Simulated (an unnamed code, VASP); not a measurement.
# Cross-check of P2O5 (phosphate glass) between VASP and the unnamed code

Aim: how closely do two programs agree when they are given the same cell, functional and k mesh? Of the first pair: The structure shown is the start of the unnamed-code relaxation below; VASP solves that cell, so the two are compared at the walk's first step.

Method: plane waves, with VASP 6.6.1 beside it; PBE, in the unnamed code.

### 1. Set-up

The cell holds 28 atoms: 8 P and 20 O. Cell: a = 7.221 Å, b = 7.221 Å, c = 7.221 Å, α = 90.0°, β = 90.0°, γ = 90.0°. As first built, before any earlier steps moved the atoms or strained the cell (in the runner's words): kind phosphate glass; units_of_the_quenched_model {'P2O5': 4}; melt_K 2600; rate_K_ps 20; atoms 28.

### 2. The unnamed code: relaxation, PBE

The unnamed code runs on its PAW soft_1 files.

The two programs are compared at the cell with which this relaxation starts, whose forces are those of its first step.

Input file input.yaml:

```yaml
crystal:
  lattice:
    - [7.2208094451, 0.0, 0.0]
    - [0.0, 7.2208094451, 0.0]
    - [0.0, 0.0, 7.2208094451]
  atoms:
    - { symbol: P, position: [0.395953, 0.847927, 0.77955] }
    - { symbol: P, position: [0.21739, 0.57717, 0.27047] }
    - { symbol: P, position: [0.336577, 0.979684, 0.187109] }
    - { symbol: P, position: [0.791384, 0.543268, 0.306846] }
    - { symbol: P, position: [0.771449, 0.67597, 0.710825] }
    - { symbol: P, position: [0.234446, 0.463302, 0.852532] }
    - { symbol: P, position: [0.613282, 0.288359, 0.798224] }
    - { symbol: P, position: [0.682644, 0.136104, 0.395499] }
    - { symbol: O, position: [0.065358, 0.389669, 0.76617] }
    - { symbol: O, position: [0.73853, 0.334676, 0.329077] }
    - { symbol: O, position: [0.695221, 0.485581, 0.779142] }
    - { symbol: O, position: [0.678215, 0.624651, 0.156394] }
    - { symbol: O, position: [0.835962, 0.001123, 0.389742] }
    - { symbol: O, position: [0.208058, 0.137851, 0.169044] }
    - { symbol: O, position: [0.335084, 0.486894, 0.412295] }
    - { symbol: O, position: [0.6768, 0.187247, 0.963559] }
    - { symbol: O, position: [0.510889, 0.046219, 0.297609] }
    - { symbol: O, position: [0.405274, 0.335131, 0.829074] }
    - { symbol: O, position: [0.267709, 0.789094, 0.264894] }
    - { symbol: O, position: [0.380447, 0.914265, 0.982772] }
    - { symbol: O, position: [0.641854, 0.192392, 0.606731] }
    - { symbol: O, position: [0.321063, 0.977777, 0.64286] }
    - { symbol: O, position: [0.234359, 0.51502, 0.063935] }
    - { symbol: O, position: [0.605045, 0.809652, 0.74038] }
    - { symbol: O, position: [0.945338, 0.739192, 0.795357] }
    - { symbol: O, position: [0.005173, 0.559571, 0.294233] }
    - { symbol: O, position: [0.31238, 0.651093, 0.775007] }
    - { symbol: O, position: [0.763175, 0.632811, 0.499733] }
  symmetry: { detect: false }
kpoints:
  mp_grid: { grid: [2, 2, 2] }
scf:
  occupations: { method: fermi_dirac, width: 0.05 }
hamiltonian:
  xc: pbe
  pseudopotentials: { kind: paw, paw: { folder: soft_1 } }
output:
  forces: true
  stress: true
relax:
  f_tol: 0.04
  max_steps: 100
  escape_saddle: false
  cell: { stress_tol: 0.4, fix: [] }
```

Started as:

```bash
$ dft run input.yaml --threads 4 --pin off --max-ram 14336MiB --backend cpu --events-out ev --progress --plain --runs-dir out
```

Numbers of over 12 decimals in the logs are rounded to 6 here.

The log of the run:

```text
Engine: dft, aarch64-unknown-linux-gnu
Pseudopotentials: kind: paw
Pseudopotential: P, paw, valence charge 5, recommended cutoff 420 eV (normal), soft_1/P.paw
Pseudopotential: O, paw, valence charge 6, recommended cutoff 420 eV (normal), soft_1/O.paw
Functional definition: PBE
  parameter kappa = 0.804
  parameter beta = 0.066725
  exchange = pbe_x(kappa = kappa, mu = beta*pi^2/3)
  correlation = pbe_c(beta = beta)
Crystal: 28 atoms, lattice volume = 376.494 Å³
Basis set: ecut = 420 eV, 7249 PW (Γ), exchange–correlation on 100×100×100 points (8 copies of the dense FFT grid, shifted against one another)
Bands: 108, of which v1, the nominal top of the filled ones, is band 80 counted from 1 (79 counted from 0)
Symmetry: 1 space group operations
k-points: 8
Non-local potential: P, projectors of the file, l = 0: 2, l = 1: 2, l = 2: 1
Non-local potential: O, projectors of the file, l = 0: 2, l = 1: 2, l = 2: 1
PAW form: soft (Blöchl's): semilocal exchange-correlation on the pseudo side does not see the compensation charge
PAW one-centre angular grid: P, 110 points (default); XC on 64 Gauss nodes
PAW one-centre angular grid: O, 110 points (default); XC on 64 Gauss nodes
Initial density: superposition of atomic densities (chi_scale 0.1, normalization cell, long waves kept (reshape's long-wave potential 0.12 eV rms))
Initial wavefunctions: pseudopotential atomic-orbital guess
Functional: x = pbe(κ = 0.804, μ = 0.219515), c = pbe(β = 0.066725)
SCF iter   1: F=—  HF=-17411.032342 eV  |F-HF|=—  |Δ(HF+E_count)|=         —  Δρ=1.30e-1  dr2=5.65e1  ethr=3.10e-3  ⟨swp⟩=7.5  Hψ=4609  notcnv=0  defer=79
preconditioner: auto → Resta (q_TF=auto, 2.366 Å⁻¹)  ε∞=2.8  [insulator: Δε(μ)=6.212 eV  Ē_g=17.927 eV  σ=0.050 eV  W_gap=1.00  n_scr=80 (ndim 8)  ℏωp=24.2 eV  f_vac=0.134  D(μ)=0.00/eV (n_scr^D=0)  ε∞_Penn≈2.8]
SCF iter   2: F=—  HF=-17395.876794 eV  |F-HF|=—  |Δ(HF+E_count)|=    1.52e1  Δρ=4.73e-2  dr2=3.62e0  ethr=3.10e-3  ⟨swp⟩=5.6  Hψ=2264  notcnv=0  defer=171
SCF iter   3: F=—  HF=-17395.310296 eV  |F-HF|=—  |Δ(HF+E_count)|=   5.66e-1  Δρ=2.12e-2  dr2=1.12e0  ethr=2.27e-3  ⟨swp⟩=3.0  Hψ=1597  notcnv=0  defer=171
SCF iter   4: F=—  HF=-17395.204239 eV  |F-HF|=—  |Δ(HF+E_count)|=   1.06e-1  Δρ=9.97e-3  dr2=2.50e-1  ethr=7.02e-4  ⟨swp⟩=4.9  Hψ=1554  notcnv=0  defer=171
SCF iter   5: F=—  HF=-17395.164820 eV  |F-HF|=—  |Δ(HF+E_count)|=   3.94e-2  Δρ=1.55e-3  dr2=8.30e-3  ethr=1.56e-4  ⟨swp⟩=3.0  Hψ=1667  notcnv=0  defer=174
SCF iter   6: F=—  HF=-17395.171109 eV  |F-HF|=—  |Δ(HF+E_count)|=   6.29e-3  Δρ=6.77e-4  dr2=1.47e-3  ethr=5.19e-6  ⟨swp⟩=2.4  Hψ=1407  notcnv=0  defer=174
SCF iter   7: F=—  HF=-17395.171033 eV  |F-HF|=—  |Δ(HF+E_count)|=   7.56e-5  Δρ=2.48e-4  dr2=2.25e-4  ethr=9.20e-7  ⟨swp⟩=3.0  Hψ=1312  notcnv=0  defer=174
SCF iter   8: F=—  HF=-17395.171065 eV  |F-HF|=—  |Δ(HF+E_count)|=   3.16e-5  Δρ=7.56e-5  dr2=2.12e-5  ethr=1.41e-7  ⟨swp⟩=2.9  Hψ=1304  notcnv=0  defer=174
SCF iter   9: F=—  HF=-17395.170198 eV  |F-HF|=—  |Δ(HF+E_count)|=   8.67e-4  Δρ=4.19e-5  dr2=5.56e-6  ethr=1.32e-8  ⟨swp⟩=2.9  Hψ=1420  notcnv=0  defer=174
SCF iter  10: F=—  HF=-17395.170199 eV  |F-HF|=—  |Δ(HF+E_count)|=   2.02e-7  Δρ=9.00e-6  dr2=3.05e-7  ethr=3.48e-9  ⟨swp⟩=2.5  Hψ=1186  notcnv=0  defer=174
SCF iter  11: F=—  HF=-17395.170199 eV  |F-HF|=—  |Δ(HF+E_count)|=   1.46e-7  Δρ=8.04e-6  dr2=1.90e-7  ethr=6.25e-11  ⟨swp⟩=6.5  Hψ=3267  notcnv=0
SCF iter  12: F=-17395.170199 eV  HF=-17395.170199 eV  |F-HF|=1.96e-9  |Δ(HF+E_count)|=   3.68e-8  Δρ=1.54e-6  dr2=7.68e-9  ethr=6.25e-11  ⟨swp⟩=4.0  Hψ=3201  notcnv=0
SCF 1 converged in 12 iterations: F = -17395.170199 eV  dr2 = 7.68e-9
  greatest PAW one-centre occupation: 0.877 electrons in one spin orbital (limit 2), on the O atom at site 24 (counted from 0), in its partial waves of l = 0
relax step   1: F+E_penalty+E_count = -17395.17019873 eV  Δ(F+E_penalty+E_count) = +0.000e0 eV  max|allowed force component| = 3.038e0 eV/Å  Δτ_max = 0.0000 Å  P = +3.907 GPa  Ω = 376.494 Å³  (12 SCF iters, dr2 threshold 1.00e-7 eV, accepted)
[...]
relax step  28: F+E_penalty+E_count = -17398.17117614 eV  Δ(F+E_penalty+E_count) = +7.089e-4 eV  max|allowed force component| = 2.264e-2 eV/Å  Δτ_max = 0.0389 Å  P = -0.041 GPa  Ω = 421.734 Å³  energy of the carried Pulay correction = -2.074e-2 eV  (7 SCF iters, dr2 threshold 9.29e-7 eV, accepted)
[...]
relax step  29: F+E_penalty+E_count = -17398.20866164 eV  Δ(F+E_penalty+E_count) = -3.749e-2 eV  max|allowed force component| = 2.282e-2 eV/Å  Δτ_max = 0.0000 Å  P = +0.035 GPa  Ω = 421.734 Å³  stress off target by 2.77e-1 GPa  SCF on the basis re-selected at this cell (its energy is not comparable with the rows above)  (5 SCF iters)
basis re-selected at this cell: Δ(F+E_penalty+E_count) = -3.749e-2 eV, ΔP = +0.076 GPa vs the last step (what re-selecting the basis moved, of the pressure what is left beyond the Pulay correction that the steps carried, after the strain that the cell walked since its last selection, with what the two solves' SCF thresholds leave and, on support functions, any second-order correction that the steps lacked; it is no m [...]
SCF converged after 5 iterations
Free energy (F): -17398.208662 eV
Harris-Foulkes:  -17398.208662 eV  (|F-HF|=5.99e-9)
Internal energy: -17398.208662 eV  (E = F + TS)
E sigma→0 (E₀):  -17398.208662 eV
Fermi energy:    3.219584 eV
--- Per-component energies (eV) ---
  E_band       = -1136.789492
  E_kinetic    = 4014.890705
  E_local      = -12932.289851  (includes V_loc(G=0)·N_el)
  E_nonlocal   = 1281.023722
  E_hartree    = 4882.742796
  E_xc         = -2025.877917
  E_vxc        = -2328.824110  (∫ρ·V_xc dr)
  E_paw        = -7724.914749  (= ΣΔE_a)
  E_vpaw       = -937.095682  (= ΣTr[D̂ρ^β])
  E_aug_tail   = 0.015596  (compensation charges beyond the density's cutoff)
  E_ewald      = -4893.798964
  E_smearing   = -0.000000  (= −TS)
  E_closure    = -0.000000  (closes the sum)
  Σ components = -17398.208662   (vs F -17398.208662, Δ=0.00e0)
--- Forces (eV/Å), atoms counted from 1 ---
  atom   1  P      0.00521041     0.01195855    -0.01506309
  atom   2  P      0.01254442    -0.00561629     0.00339789
  atom   3  P      0.01076937     0.00127319     0.00973608
  atom   4  P      0.00361336     0.00995003    -0.02177731
  atom   5  P      0.00058141     0.00498441    -0.00293476
  atom   6  P      0.00625201     0.00197579     0.00013278
  atom   7  P     -0.00779241     0.00827360     0.00500219
  atom   8  P     -0.00392779    -0.02281854     0.01030235
  atom   9  O      0.00052266    -0.00439336    -0.00575956
  atom  10  O     -0.00321165     0.00826743    -0.00753264
  atom  11  O     -0.00372212    -0.00515430    -0.01763423
  atom  12  O      0.00207645    -0.00829992     0.01223739
  atom  13  O     -0.01507526     0.01194565    -0.00452763
  atom  14  O      0.00516520    -0.00773710     0.00479267
  atom  15  O     -0.01189021     0.00723901    -0.01030586
  atom  16  O     -0.00361499     0.00503308    -0.00660827
  atom  17  O     -0.00268918     0.00979426    -0.00890414
  atom  18  O      0.00024544     0.01302806    -0.01682161
  atom  19  O     -0.00213468     0.00154928    -0.00291816
  atom  20  O     -0.00480811     0.00220438    -0.00472942
  atom  21  O      0.01874356     0.00072158     0.01694047
  atom  22  O      0.00697590    -0.01340577     0.00908990
  atom  23  O      0.00712201    -0.00135736     0.01754559
  atom  24  O     -0.00027596    -0.01468533     0.01230487
  atom  25  O     -0.01027418    -0.00053238     0.00623561
  atom  26  O      0.00316749    -0.00491830     0.00469898
  atom  27  O     -0.01489795    -0.00484864     0.00513000
  atom  28  O      0.00133500    -0.00444158     0.00796090
  max |Σ_I F_I| component: 1.06e-5 eV/Å
--- Stress (GPa, compression-positive) ---
        0.026525      -0.128248       0.121163
       -0.128251       0.026230      -0.114229
        0.121162      -0.114227       0.051638
  P = ⅓ Tr σ = 0.0348 GPa (0.348 kbar)
--- Relaxed structure (26 steps of the walk, 25 accepted, 3 SCFs on fresh bases) ---
  F+E_penalty+E_count = -17398.20866164 eV   max|allowed force component| = 2.282e-2 eV/Å   (the final SCF, on the basis selected at the relaxed cell)
  cell:  # Å, volume = 421.7343 Å³
    - [7.361837, -0.758281, 0.315174]
    - [-0.758281, 7.645474, -0.708416]
    - [0.315174, -0.708416, 7.644078]
  atoms:
    - { symbol: P, position: [0.451384, 0.825704, 0.821034] }
    - { symbol: P, position: [0.185645, 0.590080, 0.242543] }
    - { symbol: P, position: [0.313798, 0.965506, 0.187023] }
    - { symbol: P, position: [0.776212, 0.520237, 0.308090] }
    - { symbol: P, position: [0.799767, 0.684509, 0.692606] }
    - { symbol: P, position: [0.253249, 0.442984, 0.847547] }
    - { symbol: P, position: [0.613128, 0.325271, 0.800418] }
    - { symbol: P, position: [0.634741, 0.161288, 0.419938] }
    - { symbol: O, position: [0.128588, 0.318473, 0.726550] }
    - { symbol: O, position: [0.672848, 0.315016, 0.296924] }
    - { symbol: O, position: [0.747169, 0.514417, 0.790253] }
    - { symbol: O, position: [0.743680, 0.604778, 0.162862] }
    - { symbol: O, position: [0.788312, 0.074526, 0.434573] }
    - { symbol: O, position: [0.223050, 0.098723, 0.139190] }
    - { symbol: O, position: [0.341063, 0.549801, 0.319845] }
    - { symbol: O, position: [0.696199, 0.209353, 0.884770] }
    - { symbol: O, position: [0.453933, 0.030479, 0.342350] }
    - { symbol: O, position: [0.427974, 0.376366, 0.904150] }
    - { symbol: O, position: [0.175808, 0.799826, 0.257363] }
    - { symbol: O, position: [0.439459, 0.861543, 1.035019] }
    - { symbol: O, position: [0.548309, 0.265121, 0.599740] }
    - { symbol: O, position: [0.386959, 0.947808, 0.728931] }
    - { symbol: O, position: [0.157549, 0.515433, 0.034921] }
    - { symbol: O, position: [0.665901, 0.815380, 0.787412] }
    - { symbol: O, position: [0.995071, 0.764278, 0.693215] }
    - { symbol: O, position: [-0.011205, 0.510647, 0.330140] }
    - { symbol: O, position: [0.348930, 0.621408, 0.769712] }
    - { symbol: O, position: [0.711536, 0.612735, 0.501945] }
```

Elapsed: 2.8 min, on 4 threads of Arm Neoverse V1, shared host; peak memory 1.3 GiB.

[end of part 1 of 3]

[Lines on the potential files, build, host, timing and source positions are cut from VASP's logs without a mark.]

[Logs are printed without paths, hosts, clocks, repeated set-up lines and the standing remarks that a program may print on its own settings, such as how far it seeks lower states.]

[Hosts, paths, dates, database ids (printed as entryN), source tags and the programs' standing remarks are cut or masked in the printed files.]

[VASP runs that did not converge can be left out without a line of their own.]
